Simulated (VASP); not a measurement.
# BiSb (I4mm) in VASP: further runs

Runs on BiSb. Level: PBE. Tasks: single point, relaxation of cell and atoms.

Program: VASP 6.6.1. These are calculated values, not measurements. Logs are shortened: lines on timing, memory, paths and dates and some standing lists are left out, and cuts for length are marked.

### Step 1. The cell of the first run

It takes space group I4mm (No. 107, tetragonal). The conventional cell has a = 4.518 Å, b = 4.518 Å, c = 6.658 Å, α = 90.00°, β = 90.00°, γ = 90.00°. Within 3.9 Å of Sb (site symmetry 4mm) lie 6 Bi at 2.96 to 3.70 Å. Within 3.9 Å of Bi (site symmetry 4mm) lie 6 Sb at 2.96 to 3.70 Å.

### Step 2. Single point, PBE

Contents of INCAR:

```
SYSTEM = BiSb
  PREC = Accurate
  ENCUT = 520
  EDIFF = 1E-6
  ISMEAR = 1
  SIGMA = 0.15
  LREAL = .False.
  LASPH = .True.
  NELM = 80
  ALGO = Normal
  ISIF = 2
  LWAVE = .False.
  LCHARG = .False.
  GGA = PE
  NBANDS = 17
```

Contents of KPOINTS:

```
regular mesh
0
Gamma
  12 12 12
  0 0 0
```

Contents of POSCAR:

```
BiSb
1.0
   -2.2588318271      2.2588318271      3.3287630423
    2.2588318271     -2.2588318271      3.3287630423
    2.2588318271      2.2588318271     -3.3287630423
Sb Bi
1 1
Direct
    0.9677290850      0.9677290850      0.0000000000
    0.5231349228      0.5231349228      0.0000000000
```

Potentials or basis: VASP PAW PBE potentials, release 64 (Sb, Bi_d).

Started as:

```sh
$ cat potpaw_PBE.64/Sb/POTCAR potpaw_PBE.64/Bi_d/POTCAR > POTCAR
$ mpirun -np 1 vasp_std > vasp.out
```

OUTCAR:

```text
SYSTEM = BiSb
   PREC = Accurate
   ENCUT = 520
   EDIFF = 1E-6
   ISMEAR = 1
   LREAL = .False.
   LASPH = .True.
   NELM = 80
   ISIF = 2
   GGA = PE

 ion  position               nearest neighbor table
   1  0.968  0.968  0.000-   2 2.96   2 3.22   2 3.22   2 3.22   2 3.22   2 3.70
   2  0.523  0.523  0.000-   1 2.96   1 3.22   1 3.22   1 3.22   1 3.22   1 3.70

  LATTYP: Found a body centered tetragonal cell.
 ALAT       =     4.5176636542
 C/A-ratio  =     1.4736657251

  Lattice vectors:

 A1 = (  -2.2588318271,   2.2588318271,   3.3287630423)
 A2 = (   2.2588318271,  -2.2588318271,   3.3287630423)
 A3 = (   2.2588318271,   2.2588318271,  -3.3287630423)

Analysis of symmetry for initial positions (statically):
=====================================================================
 Subroutine PRICEL returns:
 Original cell was already a primitive cell.

 Routine SETGRP: Setting up the symmetry group for a
 body centered tetragonal supercell.

 Subroutine GETGRP returns: Found  8 space group operations
 (whereof  8 operations were pure point group operations)
 out of a pool of 16 trial point group operations.

The static configuration has the point symmetry C_4v.

Analysis of symmetry for dynamics (positions and initial velocities):
=====================================================================
 Subroutine PRICEL returns:
 Original cell was already a primitive cell.

 Routine SETGRP: Setting up the symmetry group for a
 body centered tetragonal supercell.

 Subroutine GETGRP returns: Found  8 space group operations
 (whereof  8 operations were pure point group operations)
 out of a pool of 16 trial point group operations.

The dynamic configuration has the point symmetry C_4v.

 Subroutine INISYM returns: Found  8 space group operations
 (whereof  8 operations are pure point group operations),
 and found     1 'primitive' translations

----------------------------------------------------------------------------------------

                                     Primitive cell

  volume of cell :      67.9377

  direct lattice vectors                    reciprocal lattice vectors
    -2.258831827  2.258831827  3.328763042     0.000000000  0.221353354  0.150205945
     2.258831827 -2.258831827  3.328763042     0.221353354  0.000000000  0.150205945
     2.258831827  2.258831827 -3.328763042     0.221353354  0.221353354  0.000000000

  length of vectors
     4.613600095  4.613600095  4.613600095     0.267505389  0.267505389  0.313040915

  position of ions in fractional coordinates (direct lattice)
     0.967729085  0.967729085  0.000000000
     0.523134923  0.523134923  0.000000000

  ion indices of the primitive-cell ions
   primitive index   ion index
                 1           1
                 2           2

----------------------------------------------------------------------------------------

 KPOINTS: regular mesh

Automatic generation of k-mesh.
 Grid dimensions read from file:
 generate k-points for:   12   12   12

 Generating k-lattice:

  Cartesian coordinates                     Fractional coordinates (reciprocal lattice)
     0.000000000  0.018446113  0.012517162     0.083333333  0.000000000  0.000000000
     0.018446113  0.000000000  0.012517162     0.000000000  0.083333333  0.000000000
     0.018446113  0.018446113  0.000000000     0.000000000  0.000000000  0.083333333

  Length of vectors
     0.022292116  0.022292116  0.026086743

  Shift w.r.t. Gamma in fractional coordinates (k-lattice)
     0.000000000  0.000000000  0.000000000

 Subroutine IBZKPT returns following result:
 ===========================================

 Found    163 irreducible k-points:

 Following reciprocal coordinates:
            Coordinates               Weight
  0.000000  0.000000  0.000000      1.000000
  0.083333 -0.000000  0.000000      8.000000
  0.166667 -0.000000  0.000000      8.000000
  0.250000  0.000000 -0.000000      8.000000
  0.333333 -0.000000  0.000000      8.000000
  0.416667  0.000000  0.000000      8.000000
[... 16 lines left out ...]
  0.500000  0.166667  0.000000     16.000000
 -0.416667  0.166667  0.000000     16.000000
 [... further k-points ...]
   k-points           NKPTS =    163   k-points in BZ     NKDIM =    163   number of bands    NBANDS=     17
   number of dos      NEDOS =    301   number of ions     NIONS =      2
   total plane-waves  NPLWV =  46656
   dimension x,y,z NGX =    36 NGY =   36 NGZ =   36
   dimension x,y,z NGXF=    72 NGYF=   72 NGZF=   72
   ions per type =               1   1
   NGX,Y,Z   is equivalent  to a cutoff of  12.97, 12.97, 12.97 a.u.
   NGXF,Y,Z  is equivalent  to a cutoff of  25.94, 25.94, 25.94 a.u.
 SYSTEM =  BiSb
   PREC   = accura    normal or accurate (medium, high low for compatibility)
   ISTART =      0    job   : 0-new  1-cont  2-samecut
   ICHARG =      2    charge: 1-file 2-atom 10-const
   ISPIN  =      1    spin polarized calculation?
   LNONCOLLINEAR =      F non collinear calculations
   LSORBIT =      F    spin-orbit coupling
   LASPH  =      T    aspherical Exc in radial PAW
   ENCUT  =  520.0 eV  38.22 Ry    6.18 a.u.   8.58  8.58  8.58*2*pi/ulx,y,z
   NELM   =     80;   NELMIN=  2; NELMDL= -5     # of ELM steps
   EDIFF  = 0.1E-05   stopping-criterion for ELM
   LREAL  =      F    real-space projection
   EDIFFG = 0.1E-04   stopping-criterion for IOM
   NSW    =      0    number of steps for IOM
   IBRION =     -1    ionic relax: 0-MD 1-quasi-New 2-CG
   NFREE  =      0    steps in history (QN), initial steepest desc. (CG)
   ISIF   =      2    stress and relaxation
   ISYM   =      2    0-nonsym 1-usesym 2-fastsym
   POTIM  = 0.5000    time-step for ionic-motion
   TEBEG  =    0.0;   TEEND  =   0.0 temperature during run
   PSTRESS=    0.0 pullay stress
   NELECT =      20.0000    total number of electrons
   NUPDOWN=      -1.0000    fix difference up-down
   EMIN   =  10.00;   EMAX   =-10.00  energy-range for DOS
   EFERMI =   0.00;   METHOD = LEGACY
   ISMEAR =     1;   SIGMA  =   0.15  broadening in eV -4-tet -1-fermi 0-gaus
   EFERMI_NEDOS =   21; number of points for ismear=-14 and -15
   IALGO  =     38    algorithm
   IMIX   =      4    mixing-type and parameters
     AMIX     =   0.40;   BMIX     =  1.00
     AMIX_MAG =   1.60;   BMIX_MAG =  1.00
  volume/ion in A,a.u.               =      33.97       229.23
  Fermi-wavevector in a.u.,A,eV,Ry     =   1.089050  2.058007 16.136925  1.186031
  Thomas-Fermi vector in A             =   2.225245
   LORBIT       =      0    0 simple, 1 ext, 2 COOP (PROOUT), +10 PAW based schemes
   GGA     = PE    functional components
   LHFCALC =     F    Hartree Fock is set to
   AEXX    =    0.0000 exact exchange contribution
   IVDW    =     0    specifies the selected vdW correction
   LEPSILON=     F    determine dielectric tensor
   LRPA    =     F    only Hartree local field effects (RPA)
 non-spin polarized calculation
 Methfessel and Paxton  Order N= 1 SIGMA  =   0.15
  energy-cutoff  :      520.00
  volume of cell :       67.94
 maximum number of plane-waves:      1857
 NGX is ok and might be reduce to    36
   NGX = 17   NGY = 17   NGZ = 17

 number of electron      20.0000002 magnetization

 Free energy of the ion-electron system (eV)
  ---------------------------------------------------
  ext. energy  EPLUGINS =         0.00000000
  ---------------------------------------------------
  free energy    TOTEN  =        -8.01387372 eV

  energy without entropy =       -8.01406916  energy(sigma->0) =       -8.01393886

 E-fermi :   6.3249     XC(G=0):  -9.3707

 val. band max:        6.3246669560   @ k =  -0.1667   0.2500   0.1667
 cond. band min:       6.3412649894   @ k =   0.5000   0.0000  -0.0000
 fundamental gap:      0.0165980333
 Fermi energy:         6.3248674353

 k-point     1 :       0.0000    0.0000    0.0000
  band No.  band energies     occupation
      1     -16.6571      2.00000
      2     -16.6523      2.00000
      3     -16.6494      2.00000
      4     -16.6438      2.00000
      5     -16.6438      2.00000
      6      -6.3777      2.00000
[... 9 lines left out ...]
     16      11.9496      0.00000
     17      12.6258      0.00000

 k-point     2 :       0.0833   -0.0000    0.0000
  band No.  band energies     occupation
      1     -16.6573      2.00000
      2     -16.6526      2.00000
      3     -16.6490      2.00000
      4     -16.6436      2.00000
      5     -16.6434      2.00000
      6      -6.3164      2.00000
[... 9 lines left out ...]
     16      11.9127      0.00000
     17      13.0333      0.00000

 k-point     3 :       0.1667   -0.0000    0.0000
  band No.  band energies     occupation
      1     -16.6578      2.00000
      2     -16.6534      2.00000
      3     -16.6480      2.00000
      4     -16.6431      2.00000
      5     -16.6424      2.00000
      6      -6.1349      2.00000
[... 9 lines left out ...]
     16      12.0502      0.00000
     17      13.9931      0.00000

 k-point     4 :       0.2500    0.0000   -0.0000
  band No.  band energies     occupation
      1     -16.6588      2.00000
      2     -16.6547      2.00000
      3     -16.6466      2.00000
      4     -16.6422      2.00000
      5     -16.6409      2.00000
      6      -5.8432      2.00000
[... 9 lines left out ...]
     16      12.4980      0.00000
     17      15.1829      0.00000
[... 343 lines left out ...]
      1     -16.6608      2.00000
      2     -16.6569      2.00000
      3     -16.6433      2.00000
      4     -16.6399      2.00000
      5     -16.6382      2.00000
      6      -4.7910      2.00000
[... 9 lines left out ...]
     16      14.1526      0.00000
     17      16.6110      0.00000

 k-point    23 :       0.5000    0.1667    0.0000
  band No.  band energies     occupation
      1     -16.6611      2.00000
      2     -16.6566      2.00000
      3     -16.6432      2.00000
      4     -16.6405      2.00000
      5     -16.6378      2.00000
      6      -4.8410      2.00000
[... 9 lines left out ...]
     16      15.2088      0.00000
     17      15.7304      0.00000

 k-point    24 :      -0.4167    0.1667    0.0000
  band No.  band energies     occupation
      1     -16.6609      2.00000
      2     -16.6557      2.00000
      3     -16.6438      2.00000
      4     -16.6414      2.00000
      5     -16.6381      2.00000
      6      -5.1581      2.00000
[... 9 lines left out ...]
     16      14.9423      0.00000
     17      15.3518      0.00000

 [... further k-points ...]
[... 5 lines left out ...]
  --------------------------------------------------------------------------------------
  -------------------------------------------------------------------------------------
  Total       -0.0256786     -0.0256786     -0.0092890      0.0000000     -0.0000000      0.0000000
  in kB       -0.6055786     -0.6055786     -0.2190639      0.0000000     -0.0000000      0.0000000
  external PRESSURE =      -0.4767404 kB  Pullay stress =       0.0000000 kB

 VOLUME and BASIS-vectors are now :
 -----------------------------------------------------------------------------
  energy-cutoff  :      520.00
  volume of cell :       67.94
      direct lattice vectors                 reciprocal lattice vectors
    -2.258831827  2.258831827  3.328763042     0.000000000  0.221353354  0.150205945
     2.258831827 -2.258831827  3.328763042     0.221353354  0.000000000  0.150205945
     2.258831827  2.258831827 -3.328763042     0.221353354  0.221353354  0.000000000

 POSITION                                       TOTAL-FORCE (eV/Angst)
 -----------------------------------------------------------------------------------
      0.00000      0.00000      6.44268         0.000000      0.000000      0.004420
      0.00000      0.00000      3.48278        -0.000000     -0.000000     -0.004420
 -----------------------------------------------------------------------------------
    total drift:                                0.000000      0.000000     -0.001105

  FREE ENERGIE OF THE ION-ELECTRON SYSTEM (eV)
  ---------------------------------------------------
  free  energy   TOTEN  =        -8.0138737153 eV

  energy  without entropy=       -8.0140691557  energy(sigma->0) =       -8.01393886
```

Wall time 50 s (1 thread of Intel Xeon 6975P-C (Granite Rapids), shared host); peak memory 0.34 GiB.

Results:

```
Free energy            : -8.0139 eV
Pressure               : 0.0 GPa
Largest force          : 0.004 eV/Å
Band gap on the k mesh : zero (band 10 reaches 6.37 eV, above the bottom of band 11 at 6.32 eV)
```

Forces in eV/Å, atoms in the order of the input:
```
Sb   0.000  0.000  0.004
Bi   0.000  0.000 -0.004
```

Levels at points of the mesh, in eV from the Fermi level:
| k point | band 6 | band 7 | band 8 | band 9 | band 10 | band 11 | band 12 | band 13 | band 14 | band 15 |
| --- | --- | --- | --- | --- | --- | --- | --- | --- | --- | --- |
| (0.00, 0.00, 0.00) | -12.70 | -6.23 | -1.53 | -1.53 | -1.49 | 2.56 | 2.68 | 2.68 | 4.91 | 5.62 |
| (0.50, 0.00, 0.00) | -11.20 | -9.29 | -1.61 | -0.80 | -0.69 | 0.02 | 0.41 | 0.73 | 7.49 | 8.56 |
| (0.50, 0.50, 0.00) | -10.98 | -8.17 | -5.04 | -3.33 | -3.04 | 1.89 | 4.45 | 5.68 | 6.58 | 8.75 |
| (0.50, 0.50, 0.50) | -11.05 | -8.43 | -4.53 | -3.14 | -3.14 | 2.60 | 4.85 | 4.85 | 6.36 | 9.28 |

Caveat: spin-orbit coupling is left out, which moves the levels of the heavy elements.

### Step 3. Relaxation of cell and atoms, PBE

Contents of INCAR:

```
PREC = Accurate
ENCUT = 600
EDIFF = 1E-6
ISMEAR = 1
SIGMA = 0.15
LREAL = F
LASPH = T
NELM = 60
ALGO = Normal
ISIF = 3
LWAVE = F
LCHARG = F
GGA = PE
IBRION = 2
NSW = 80
EDIFFG = -0.001
```

Contents of KPOINTS:

```
Automatic mesh
0
Gamma
  12 12 12
```

Contents of POSCAR:

```
BiSb
1.0
   -2.2586912547      2.2586912547      3.3290424393
    2.2586912547     -2.2586912547      3.3290424393
    2.2586912547      2.2586912547     -3.3290424393
Sb Bi
1 1
Direct
    0.9676774251      0.9676774251      0.0000000000
    0.5231865827      0.5231865827      0.0000000000
```

Potentials or basis: VASP PAW PBE potentials, release 64 (Sb, Bi_d).

Started as:

```sh
$ cat potpaw_PBE.64/Sb/POTCAR potpaw_PBE.64/Bi_d/POTCAR > POTCAR
$ mpirun -np 1 vasp_std > vasp.out
```

Run time: 15 min. Hardware: 1 thread of Intel Xeon 6975P-C (Granite Rapids), shared host; peak memory 0.41 GiB.

The run converged. Its results:

| Quantity | Value |
| --- | --- |
| Free energy | -8.0139 eV |
| Relaxed volume | 33.93 Å³/atom |
| Relaxed cell | a = 4.611 Å, b = 4.611 Å, c = 4.611 Å, α = 121.36°, β = 121.36°, γ = 87.66° |
| Space group after relaxing (to 0.05 Å) | I4mm (No. 107) |
| Energy gained by relaxing | 0.0 meV/atom |
| Ionic steps | 40 |
| Pressure after relaxing | 0.0 GPa |
| Band gap on the k mesh | zero (band 10 reaches 6.39 eV, above the bottom of band 11 at 6.34 eV) |

Final structure:
```
Sb Bi
1.0
    -2.25817    2.25817    3.32670
     2.25817   -2.25817    3.32670
     2.25817    2.25817   -3.32670
Sb Bi
1 1
Direct
  0.96794 0.96794 0.00000
  0.52292 0.52292 0.00000
```

Levels at points of the mesh, in eV from the Fermi level:
| k point | band 6 | band 7 | band 8 | band 9 | band 10 | band 11 | band 12 | band 13 | band 14 |
| --- | --- | --- | --- | --- | --- | --- | --- | --- | --- |
| (0.00, 0.00, 0.00) | -12.71 | -6.22 | -1.53 | -1.53 | -1.49 | 2.57 | 2.68 | 2.68 | 4.91 |
| (0.50, 0.00, 0.00) | -11.20 | -9.30 | -1.60 | -0.80 | -0.69 | 0.01 | 0.40 | 0.73 | 7.50 |
| (0.50, 0.50, 0.00) | -10.98 | -8.16 | -5.05 | -3.34 | -3.04 | 1.89 | 4.46 | 5.68 | 6.60 |
| (0.50, 0.50, 0.50) | -11.06 | -8.42 | -4.54 | -3.15 | -3.15 | 2.60 | 4.86 | 4.86 | 6.37 |

Caveat: spin-orbit coupling is left out, which moves the levels of the heavy elements.
